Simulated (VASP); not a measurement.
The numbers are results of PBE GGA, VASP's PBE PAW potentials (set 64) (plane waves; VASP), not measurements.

VASP input:

**INCAR**
```
SYSTEM = KF
PREC = Accurate
ENCUT = 600
EDIFF = 1E-7
NELM = 100
ALGO = Normal
LREAL = .FALSE.
LASPH = .TRUE.
ISMEAR = 0
SIGMA = 0.05
GGA = PE
LWAVE = .FALSE.
LCHARG = .FALSE.
ISIF = 2
```

KPOINTS:
```
Automatic mesh
0
Gamma
8 8 8
0 0 0
```

### POSCAR
```
KF
1.0
 -0.0271030669   2.7103066905   2.7103066905
  2.6832036236   0.0000000000   2.6832036236
  2.7103066905   2.7103066905  -0.0271030669
K F
1 1
Cart
  0.0000000000   0.0000000000   0.0000000000
  2.6832036236   2.7103066905   2.6832036236
```

POTCAR, in this order: K_sv F (PBE.64 set). Program: vasp_std.

The run wrote:

**OSZICAR**
```
       N       E                     dE             d eps       ncg     rms          rms(c)
DAV:   1     0.128299100909E+03    0.12830E+03   -0.90818E+03  2280   0.143E+03
DAV:   2    -0.388106148771E+01   -0.13218E+03   -0.12076E+03  2880   0.344E+02
DAV:   3    -0.942262429696E+01   -0.55416E+01   -0.55152E+01  2892   0.683E+01
DAV:   4    -0.957507249756E+01   -0.15245E+00   -0.15233E+00  3584   0.969E+00
DAV:   5    -0.957628339196E+01   -0.12109E-02   -0.12109E-02  2852   0.105E+00    0.627E+00
DAV:   6    -0.833024751782E+01    0.12460E+01   -0.43948E+00  2564   0.180E+01    0.362E+00
DAV:   7    -0.830231481293E+01    0.27933E-01   -0.12827E-01  3100   0.317E+00    0.218E+00
DAV:   8    -0.829805108813E+01    0.42637E-02   -0.58213E-02  2504   0.285E+00    0.214E-01
DAV:   9    -0.829976536054E+01   -0.17143E-02   -0.66707E-03  3188   0.676E-01    0.122E-01
DAV:  10    -0.830033794052E+01   -0.57258E-03   -0.96880E-04  2564   0.310E-01    0.608E-02
DAV:  11    -0.830046779335E+01   -0.12985E-03   -0.38504E-04  2460   0.160E-01    0.211E-02
DAV:  12    -0.830045834933E+01    0.94440E-05   -0.67796E-05  2916   0.692E-02    0.708E-03
DAV:  13    -0.830045797960E+01    0.36973E-06   -0.52011E-06  2508   0.230E-02    0.268E-03
DAV:  14    -0.830045802126E+01   -0.41662E-07   -0.48157E-07  2928   0.630E-03
   1 F= -.83004580E+01 E0= -.83004580E+01  d E =-.198881E-15
```

OUTCAR:
```
------------------------ aborting loop because EDIFF is reached ----------------------------------------
  FORCE on cell =-STRESS in cart. coord.  units (eV):
  Direction    XX          YY          ZZ          XY          YZ          ZX
  --------------------------------------------------------------------------------------
  Total       -0.0052715     -0.0072730     -0.0052715      0.0000000      0.0000000      0.0670907
  in kB       -0.2121294     -0.2926723     -0.2121294      0.0000000      0.0000000      2.6997961
  external PRESSURE =      -0.2389770 kB  Pullay stress =       0.0000000 kB
  volume of cell :       39.81
      direct lattice vectors                 reciprocal lattice vectors
    -0.027103067  2.710306690  2.710306690    -0.182654423  0.184480967  0.182654423
     2.683203624  0.000000000  2.683203624     0.186344411 -0.184480967  0.186344411
     2.710306690  2.710306690 -0.027103067     0.182654423  0.184480967 -0.182654423
  FREE ENERGIE OF THE ION-ELECTRON SYSTEM (eV)
  ---------------------------------------------------
  free  energy   TOTEN  =        -8.3004580213 eV

  energy  without entropy=       -8.3004580213  energy(sigma->0) =       -8.30045802
```
(Selected blocks of OUTCAR.)

The compound is KF in the rock salt structure. This cell was strained or had an atom moved on purpose.
